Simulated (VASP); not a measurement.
# NaCaPb (P1) in VASP: further runs

Runs on NaCaPb. Level: PBEsol. Tasks: single point.

Everything below comes from runs of VASP 6.6.1. Logs are shortened: lines on timing, memory, paths and dates and some standing lists are left out, and cuts for length are marked.

### Step 1. The cell of the first run

The typed cell holds 12 atoms: a = 8.110 Å, b = 4.946 Å, c = 9.284 Å, α = 90.00°, β = 90.00°, γ = 90.00°.

### Step 2. Single point, PBEsol

INCAR reads:

```
PREC = Accurate
ENCUT = 400
EDIFF = 1E-6
ISMEAR = 0
SIGMA = 0.1
LREAL = False
LASPH = True
NELM = 120
ALGO = Normal
ISIF = 2
LWAVE = False
LCHARG = False
GGA = PS
NBANDS = 74
GGA_COMPAT = False
```

KPOINTS reads:

```
regular mesh
0
Gamma
  2 3 2
```

POSCAR reads:

```
NaCaPb
1.0
    8.1104890000      0.0000000000      0.0000000000
    0.0000000000      4.9459780000      0.0000000000
    0.0000000000      0.0000000000      9.2838360000
Pb Na Ca
4 4 4
Direct
    0.2635312125      0.2513494803      0.3881977234
    0.2370540173      0.7502597060      0.8892330713
    0.7621970759      0.2484942311      0.1114303398
    0.7368082245      0.7499649210      0.6105545165
    0.0242050757      0.2499145771      0.6833914343
    0.4805712701      0.7544061053      0.1801516097
    0.5229849889      0.2424810624      0.8227686271
    0.9785083242      0.7499978771      0.3225771114
    0.1505207639      0.2505455948      0.0700869770
    0.3473209815      0.7480372941      0.5682089817
    0.6491410074      0.2494920115      0.4292220371
    0.8515380515      0.7534079205      0.9304045224
```

Potentials or basis: VASP PAW PBE potentials, release 64 (Pb_d, Na_pv, Ca_sv).

Started as:

```bash
$ cat potpaw_PBE.64/Pb_d/POTCAR potpaw_PBE.64/Na_pv/POTCAR potpaw_PBE.64/Ca_sv/POTCAR > POTCAR
$ mpirun -np 1 vasp_std > vasp.out
```

OUTCAR:

```text
PREC = Accurate
   ENCUT = 400
   EDIFF = 1E-6
   ISMEAR = 0
   LREAL = False
   LASPH = True
   NELM = 120
   ISIF = 2
   GGA = PS

 ion  position               nearest neighbor table
   1  0.264  0.251  0.388-  10 3.05  10 3.07   9 3.09  11 3.15   5 3.36   8 3.43   8 3.44
   2  0.237  0.750  0.889-   9 3.07   9 3.07  10 3.11  12 3.15   6 3.35   7 3.42
   3  0.762  0.248  0.111-  12 3.06  11 3.09  12 3.10   9 3.17   7 3.31   6 3.41   6 3.45
   4  0.737  0.750  0.611-  11 3.07  11 3.08  12 3.11  10 3.18   8 3.32   5 3.46   5 3.47
   5  0.024  0.250  0.683-   1 3.36   4 3.46   4 3.47
   6  0.481  0.754  0.180-   2 3.35   3 3.41   3 3.45
   7  0.523  0.242  0.823-   3 3.31   2 3.42
   8  0.979  0.750  0.323-   4 3.32   1 3.43   1 3.44
   9  0.151  0.251  0.070-   2 3.07   2 3.07   1 3.09   3 3.17
  10  0.347  0.748  0.568-   1 3.05   1 3.07   2 3.11   4 3.18
  11  0.649  0.249  0.429-   4 3.07   4 3.08   3 3.09   1 3.15
  12  0.852  0.753  0.930-   3 3.06   3 3.10   4 3.11   2 3.15

  LATTYP: Found a simple orthorhombic cell.
 ALAT       =     4.9459780000
 B/A-ratio  =     1.6398150174
 C/A-ratio  =     1.8770475728

  Lattice vectors:

 A1 = (   0.0000000000,  -4.9459780000,   0.0000000000)
 A2 = (   8.1104890000,   0.0000000000,   0.0000000000)
 A3 = (   0.0000000000,   0.0000000000,   9.2838360000)

Analysis of symmetry for initial positions (statically):
=====================================================================
 Subroutine PRICEL returns:
 Original cell was already a primitive cell.

 Routine SETGRP: Setting up the symmetry group for a
 simple orthorhombic supercell.

 Subroutine GETGRP returns: Found  1 space group operations
 (whereof  1 operations were pure point group operations)
 out of a pool of  8 trial point group operations.

The static configuration has the point symmetry C_1 .

Analysis of symmetry for dynamics (positions and initial velocities):
=====================================================================
 Subroutine PRICEL returns:
 Original cell was already a primitive cell.

 Routine SETGRP: Setting up the symmetry group for a
 simple orthorhombic supercell.

 Subroutine GETGRP returns: Found  1 space group operations
 (whereof  1 operations were pure point group operations)
 out of a pool of  8 trial point group operations.

The dynamic configuration has the point symmetry C_1 .

 Subroutine INISYM returns: Found  1 space group operations
[... 110 lines left out ...]
   PSTRESS=    0.0 pullay stress
   NELECT =     124.0000    total number of electrons
   NUPDOWN=      -1.0000    fix difference up-down
   EMIN   =  10.00;   EMAX   =-10.00  energy-range for DOS
   EFERMI =   0.00;   METHOD = LEGACY
   ISMEAR =     0;   SIGMA  =   0.10  broadening in eV -4-tet -1-fermi 0-gaus
   EFERMI_NEDOS =   21; number of points for ismear=-14 and -15
   IALGO  =     38    algorithm
   IMIX   =      4    mixing-type and parameters
     AMIX     =   0.40;   BMIX     =  1.00
     AMIX_MAG =   1.60;   BMIX_MAG =  1.00
  volume/ion in A,a.u.               =      31.03       209.43
  Fermi-wavevector in a.u.,A,eV,Ry     =   1.134679  2.144233 17.517464  1.287497
  Thomas-Fermi vector in A             =   2.271384
   LORBIT       =      0    0 simple, 1 ext, 2 COOP (PROOUT), +10 PAW based schemes
   GGA     = PS    functional components
   LHFCALC =     F    Hartree Fock is set to
   AEXX    =    0.0000 exact exchange contribution
   IVDW    =     0    specifies the selected vdW correction
   LEPSILON=     F    determine dielectric tensor
   LRPA    =     F    only Hartree local field effects (RPA)
 non-spin polarized calculation
 Gauss-broadening in eV      SIGMA  =   0.10
  energy-cutoff  :      400.00
  volume of cell :      372.41
 maximum number of plane-waves:      6782
 NGX is ok and might be reduce to    54
   NGX = 27   NGY = 17   NGZ = 31

 number of electron     123.9999967 magnetization

 Free energy of the ion-electron system (eV)
  ---------------------------------------------------
  ext. energy  EPLUGINS =         0.00000000
  ---------------------------------------------------
  free energy    TOTEN  =       -32.50980317 eV

  energy without entropy =      -32.41255504  energy(sigma->0) =      -32.46117910

 E-fermi :   2.9671     XC(G=0):  -8.6057

 val. band max:        2.9190976498   @ k =   0.0000   0.0000   0.0000
 cond. band min:       2.9767443716   @ k =   0.0000   0.3333   0.5000
 fundamental gap:      0.0576467218
 Fermi energy:         2.9671266031

 k-point     1 :       0.0000    0.0000    0.0000
  band No.  band energies     occupation
      1     -37.8428      2.00000
      2     -37.8419      2.00000
      3     -37.8314      2.00000
      4     -37.8271      2.00000
      5     -20.9439      2.00000
      6     -20.9372      2.00000
[... 605 lines left out ...]
     73       5.8714      0.00000
     74       5.8843      0.00000

------------------------ aborting loop because EDIFF is reached ----------------------------------------

  FORCE on cell =-STRESS in cart. coord.  units (eV):
  Direction    XX          YY          ZZ          XY          YZ          ZX
  --------------------------------------------------------------------------------------
  -------------------------------------------------------------------------------------
  Total        0.2859397      3.4855344      7.8484677      0.0078344      0.2333497      0.0290445
  in kB        1.2301508     14.9952351     33.7651574      0.0337047      1.0039016      0.1249535
  external PRESSURE =      16.6635145 kB  Pullay stress =       0.0000000 kB

 VOLUME and BASIS-vectors are now :
 -----------------------------------------------------------------------------
  energy-cutoff  :      400.00
  volume of cell :      372.41
      direct lattice vectors                 reciprocal lattice vectors
     8.110489000  0.000000000  0.000000000     0.123297128  0.000000000  0.000000000
     0.000000000  4.945978000  0.000000000     0.000000000  0.202184482  0.000000000
     0.000000000  0.000000000  9.283836000     0.000000000  0.000000000  0.107714096

 POSITION                                       TOTAL-FORCE (eV/Angst)
 -----------------------------------------------------------------------------------
      2.13737      1.24317      3.60396        -0.362685     -0.051111     -0.246524
      1.92262      3.71077      8.25549         0.365725     -0.000237     -0.273774
      6.18179      1.22905      1.03450        -0.295215      0.077314      0.223938
      5.97587      3.70931      5.66829         0.321034     -0.015179      0.291197
      0.19632      1.23607      6.34449         0.012537      0.005483     -0.067088
      3.89767      3.73128      1.67250        -0.053191     -0.027294     -0.034731
      4.24166      1.19931      7.63845         0.011247      0.041515     -0.014055
      7.93618      3.70947      2.99475        -0.026554     -0.000211     -0.006202
      1.22080      1.23919      0.65068         0.196527      0.008525      0.284583
      2.81694      3.69978      5.27516        -0.154187      0.052754      0.342796
      5.26485      1.23398      3.98483         0.218188      0.013808     -0.224024
      6.90639      3.72634      8.63772        -0.233427     -0.105367     -0.276116
 -----------------------------------------------------------------------------------
    total drift:                                0.003213     -0.000194      0.001595

  FREE ENERGIE OF THE ION-ELECTRON SYSTEM (eV)
  ---------------------------------------------------
  free  energy   TOTEN  =       -32.5098031664 eV

  energy  without entropy=      -32.4125550421  energy(sigma->0) =      -32.46117910
```

It took 11 min on 1 thread of Intel Xeon 8259CL, shared host; peak memory 0.39 GiB.

What came out:

```
Free energy            : -32.5098 eV
Pressure               : 1.7 GPa
Largest force          : 0.457 eV/Å
Band gap on the k mesh : zero (bands 62 and 63 overlap by 0.18 eV)
```

Forces in eV/Å, atoms in the order of the input:
```
Pb  -0.363 -0.051 -0.247
Pb   0.366  0.000 -0.274
Pb  -0.295  0.077  0.224
Pb   0.321 -0.015  0.291
Na   0.013  0.005 -0.067
Na  -0.053 -0.027 -0.035
Na   0.011  0.042 -0.014
Na  -0.027  0.000 -0.006
Ca   0.197  0.009  0.285
Ca  -0.154  0.053  0.343
Ca   0.218  0.014 -0.224
Ca  -0.233 -0.105 -0.276
```

Stress tensor (GPa, compression positive):
```
0.12 0.00 0.01
0.00 1.50 0.10
0.01 0.10 3.38
```

Caveat: the k points lie up to 0.42 Å⁻¹ apart; the PAW data sets were made with another functional, which shifts forces and pressure a little; spin-orbit coupling is left out, which moves the levels of the heavy elements.

(Continued in part 2 of 2.)

The gap in the log of VASP goes by the Fermi energy; the results here count the filled bands.